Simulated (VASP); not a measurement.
Consider the following.

```
CELL_PARAMETERS angstrom
     -0.00177     6.17746     6.17828
      6.17746    -0.00177     6.17828
      3.08784     3.08784     0.00000
ATOMIC_POSITIONS crystal
  Zn 0.00086 0.00086 0.99827
  Zn 0.00232 0.49801 0.99968
  Zn 0.49801 0.00232 0.99968
  Te 0.12502 0.12502 0.24996
  Te 0.10921 0.63012 0.26067
  Te 0.63012 0.10921 0.26067
  Te 0.63616 0.63616 0.22768
  Hg 0.49830 0.49830 0.00339
```

The numbers are results of PBEsol GGA, VASP's PBE PAW potentials (set 64) (plane waves; VASP), not measurements. Run with 400 eV cut-off, 4×4×7 Γ-centred mesh, tetrahedra with Blöchl corrections, potentials Zn Te Hg.

Unless said otherwise, spin-orbit coupling is left out, though it shifts the bands of the heavy elements here.

Task: Tabulate the total density of states (states/eV per cell) against energy (eV; zero at the valence-band maximum or, without a gap, the Fermi level).

Result: 
(E (eV), DOS (states/eV)): (-9.94, 0.00); (-9.63, 0.00); (-9.21, 0.00); (-8.89, 0.00); (-8.48, 0.00); (-8.16, 0.00); (-7.85, 0.00); (-7.43, 0.00); (-7.11, 122); (-6.70, 33.9); (-6.38, 0.00); (-5.96, 0.00); (-5.65, 0.00); (-5.34, 5.02); (-4.92, 6.60); (-4.60, 2.90); (-4.18, 2.30); (-3.87, 1.47); (-3.56, 0.76); (-3.14, 4.87); (-2.82, 6.56); (-2.41, 6.74); (-2.09, 6.34); (-1.78, 8.35); (-1.36, 5.61); (-1.04, 5.80); (-0.63, 2.59); (-0.31, 1.87); (0.00, 0.01); (0.42, 0.00); (0.73, 0.01); (1.15, 0.09); (1.47, 0.52); (1.89, 2.51); (2.20, 6.50); (2.51, 6.02); (2.93, 6.07); (3.25, 4.58); (3.66, 3.40); (3.98, 3.07)
Within 2 eV below the valence-band maximum the largest weight inside VASP's projection spheres is Te p.

The structure was generated: HgZn3Te4 was put into an ordered model structure (Amm2), which need not be its known phase. It was relaxed first.
